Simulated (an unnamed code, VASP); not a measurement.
# SiS2 in two plane-wave programs, part 3 of 3

Wanted: the spread between two codes on one cell, functional and k mesh. Of the first pair: The structure shown is the start of the unnamed-code relaxation below; VASP solves that cell, so the two are compared at the walk's first step.

VASP 6.6.1 and the unnamed code.

So far. Step 3 (VASP: single point, PBE with D3(BJ), start cell, pair 1): The run ends at a pressure of 12.12 GPa, with forces up to 5.1 eV/Å.

## 6. VASP: single point, PBE with D3(BJ), relaxed cell, pair 2

Level of this step: PBE with D3(BJ); plane waves and PAW (Si, S) (VASP).

The same cell, functional, mesh and smearing now go to VASP, with its own data sets.

The input, INCAR:

```
SYSTEM = SiS2
PREC = Accurate
ENCUT = 500
EDIFF = 1E-06
NELM = 120
ISMEAR = -1
SIGMA = 0.05
LREAL = .FALSE.
ALGO = Normal
GGA = PE
IVDW = 12
NBANDS = 104
LORBIT = 11
LWAVE = .FALSE.
LCHARG = .FALSE.
ISIF = 2
LASPH = .TRUE.
GGA_COMPAT = .FALSE.
EFERMI = MIDGAP
```

The input, POSCAR:

```
SiS2
1.0
    9.4448854215     -0.6148534219     -0.5112391888
   -0.6148534219      8.6097203277      0.3853102002
   -0.5112391888      0.3853102002      8.6402336103
Si S
10 20
Direct
    0.6069873516      0.1773005999      0.6317920743
    0.1279493826      0.3496041143      0.4894931263
    0.3807763814      0.9714686746      0.9108786893
    0.9540511555      0.3040703955      0.8153440034
    0.4802790693      0.5350864337      0.5013266852
    0.8892457725      0.6173298237      0.2708633448
    0.0275493301      0.7212703012      0.8984772816
    0.7636394748      0.8144392101      0.6058657886
    0.5187728253      0.6355241720      0.1094100562
    0.2457212286      0.2687870753      0.1209535275
    0.4776427658      0.7188453750      0.3180901875
    0.5708913188      0.3450788976      0.4301402123
    0.7113069813      0.5313597723      0.1071374968
    0.3427044622      0.4797804936      0.9992962010
    0.2229590907      0.1983621700      0.3620343420
    0.9716687256      0.5455533906      0.7321283510
    0.9188852892      0.3948934131      0.3911385146
    0.0581342723      0.1763195496      0.6706369603
    0.5671362212      0.8569694041      0.9767363585
    0.2767371346      0.5306896632      0.5877604706
    0.2220004421      0.8069202207      0.7994525341
    0.3981425406      0.1263562384      0.7034316997
    0.6800415341      0.0201409191      0.4909545198
    0.6163283115      0.6277903973      0.6942280237
    0.8729751310      0.8787118162      0.8295457553
    0.0733625827      0.7057955314      0.1473049163
    0.0190084238      0.2454449344      0.0542305602
    0.3633098806      0.0715387366      0.1211773332
    0.8956578988      0.8090973943      0.4139963052
    0.7300300211      0.2406208820      0.8427026807
```

The input, KPOINTS:

```
Automatic mesh
0
Gamma
1 1 1
0 0 0
```

Potentials, in the order of the species: Si and S (PBE family, release 64).

The run is started by

```sh
$ mpirun -np 4 vasp_gam
```

The log of the run:

```text
[banner, memory and clock lines left out]
running    4 mpi-ranks, on    1 nodes
[...]
[... a notice as in an earlier step ...]

 LDA part: xc-table for (Slater+PW92), standard interpolation
 POSCAR, INCAR and KPOINTS ok, starting setup
[...]
entering main loop
       N       E                     dE             d eps       ncg     rms          rms(c)
DAV:   1     0.124073691450E+04    0.12407E+04   -0.73457E+04   208   0.134E+03
DAV:   2    -0.109636105365E+02   -0.12517E+04   -0.11850E+04   272   0.254E+02
DAV:   3    -0.151316789215E+03   -0.14035E+03   -0.13864E+03   248   0.889E+01
DAV:   4    -0.155984685558E+03   -0.46679E+01   -0.46236E+01   256   0.189E+01
[...]
DAV:  15    -0.152262158771E+03   -0.75828E-05   -0.10328E-05   224   0.103E-02    0.258E-02
DAV:  16    -0.152262160742E+03   -0.19704E-05   -0.64972E-06   240   0.641E-03    0.115E-02
DAV:  17    -0.152262160906E+03   -0.16434E-06   -0.56898E-07   128   0.208E-03
   1 F= -.16001786E+03 E0= -.16001786E+03  d E =-.295732E-11
```

Hardware: 4 MPI ranks of Intel Xeon Platinum 8259CL at 2.50GHz (Skylake/Cascade Lake), shared host.

From OUTCAR (step 6):

```text
 Edisp (eV)   -7.75570

  Total      -1.04693    -1.09140    -1.20548    -0.00225    -0.00927    -0.06636
  in kB      -2.41027    -2.51265    -2.77527    -0.00518    -0.02134    -0.15278
  external pressure =       -2.57 kB  Pullay stress =        0.00 kB

 POSITION                                       TOTAL-FORCE (eV/Angst)
 -----------------------------------------------------------------------------------
      5.30092      1.39674      5.21683         0.000513      0.015564     -0.006643
      0.74326      3.11993      4.29863        -0.024428     -0.020642     -0.021867
      2.53340      8.48092      8.04985         0.017034      0.013308     -0.005400
      8.40711      2.34552      6.67418         0.016700     -0.005259     -0.001100
      3.95088      4.50481      4.29222         0.044006     -0.013283     -0.009927
      7.88078      4.87265      2.12357        -0.002651     -0.018469     -0.013590
     -0.64261      6.53919      8.02688         0.020370     -0.017811      0.006520
      6.40198      6.77601      5.15823        -0.033649      0.002329     -0.009301
      4.45306      5.19487      0.92499        -0.014567     -0.008644      0.005009
      2.09371      2.20970      1.02301         0.003489     -0.012143      0.010405
      3.90668      6.01794      2.78116         0.009803     -0.031219     -0.012699
      4.95993      2.78576      3.55761        -0.025000      0.021003      0.044117
      6.33673      4.17879      0.76678         0.015152      0.015450      0.023537
      2.43093      4.30510      8.64381         0.002458     -0.008229      0.018419
[...]
-----------------------------------------------------------------------------------
    total drift:                               -0.000231      0.000041      0.000136

  FREE ENERGIE OF THE ION-ELECTRON SYSTEM (eV)
  ---------------------------------------------------
  free  energy   TOTEN  =      -160.0178576424 eV

  energy  without entropy=     -160.0178576424  energy(sigma->0) =     -160.01785764

[... 1 part as in an earlier step ...]

[... 2 further parts left out ...]
[key lines of the parts left out:]
E-fermi :   4.0692
```

The run ends at a pressure of -0.26 GPa, with forces up to 0.060 eV/Å.

## 7. Side by side

What differs besides the data sets and the points named for the pairs above, as far as they apply: the cutoff is 420 eV in the unnamed code and 500 eV in VASP; the unnamed code's pressure holds a Pulay correction, VASP's none. Total energies have different zeros and are not compared.

The two programs side by side:

| quantity | unnamed code | VASP | difference |
| --- | --- | --- | --- |
| pressure (GPa) | -0.02 | -0.26 | +0.23 |
| gap on the k mesh (eV) | 2.839 | 2.863 | -0.024 |

Forces on 10 of the 30 atoms, those with the largest forces and the largest differences (eV/Å; atoms numbered as in POSCAR):

| atom | unnamed code x, y, z | VASP x, y, z |
| --- | --- | --- |
| Si5 | 0.035, -0.024, -0.011 | 0.044, -0.013, -0.010 |
| S12 | -0.014, 0.011, 0.013 | -0.025, 0.021, 0.044 |
| S18 | -0.014, 0.017, -0.026 | -0.024, 0.051, -0.022 |
| S20 | -0.016, 0.015, 0.009 | -0.011, -0.013, -0.017 |
| S23 | 0.006, 0.008, 0.022 | 0.002, 0.007, 0.050 |
| S24 | 0.001, -0.007, 0.015 | 0.005, 0.003, -0.021 |
| S26 | 0.002, 0.019, -0.029 | -0.021, 0.011, -0.046 |
| S27 | 0.027, -0.004, 0.024 | 0.051, 0.004, 0.002 |
| S28 | -0.012, 0.025, -0.007 | -0.022, 0.031, -0.034 |
| S30 | -0.004, -0.003, 0.006 | 0.007, -0.009, -0.028 |

The forces differ by 15 meV/Å r.m.s., which is 70.9 % of the r.m.s. force of 0.022 eV/Å (both taken over all components). A gap on the mesh is an upper bound, since the band edges may lie between its points.

## 8. What came out

```
r.m.s. force difference (single point, PBE with D3(BJ), start cell, pair 1)   : 0.96 % of the r.m.s. force
r.m.s. force difference (single point, PBE with D3(BJ), relaxed cell, pair 2) : 15 meV/Å
```

In words: The r.m.s. force difference is 15 meV/Å (single point, PBE with D3(BJ), relaxed cell, pair 2), beyond the 12 meV/Å picked in this series as the mark of a large difference. What causes the difference of the single point, PBE with D3(BJ), relaxed cell, pair 2 pair stays open here. How closely two codes agree says nothing of how well the functional describes the real material.

[Lines on the potential files, build, host, timing and source positions are cut from VASP's logs without a mark.]

[Logs are printed without paths, hosts, clocks, repeated set-up lines and the standing remarks that a program may print on its own settings, such as how far it seeks lower states.]

[Hosts, paths, dates, database ids (printed as entryN), source tags and the programs' standing remarks are cut or masked in the printed files.]

[VASP runs that did not converge can be left out without a line of their own.]
